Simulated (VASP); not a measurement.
A cell of HgSe (zinc blende) near equilibrium:

```xyz
2
Lattice="0.0000 3.1347 3.1347 3.1347 0.0000 3.1347 3.1347 3.1347 0.0000" Properties=species:S:1:pos:R:3 pbc="T T T"
Hg     6.2693     6.2693     6.2693
Se     1.5673     1.5673     1.5673
```

Computed with PBE GGA, VASP's PBE PAW potentials (set 64) (plane waves; VASP).

```csv
run,ΔE (meV/atom),σxx,σyy,σzz,"largest shear component, with its sign (GPa)"
as it is,0.0,0.01,0.01,0.01,0.00
after one change,2.2,0.82,0.82,1.09,0.00
```
Stress is in GPa, positive when the cell is compressed.

Task: Name the change that produced these shifts.
(A) isotropic strain of -2.0 %
(B) uniaxial strain of -2.0 % along z
(C) uniaxial strain of +4.0 % along y

Result: B, uniaxial strain of -2.0 % along z

The compound is HgSe in the zinc blende structure.
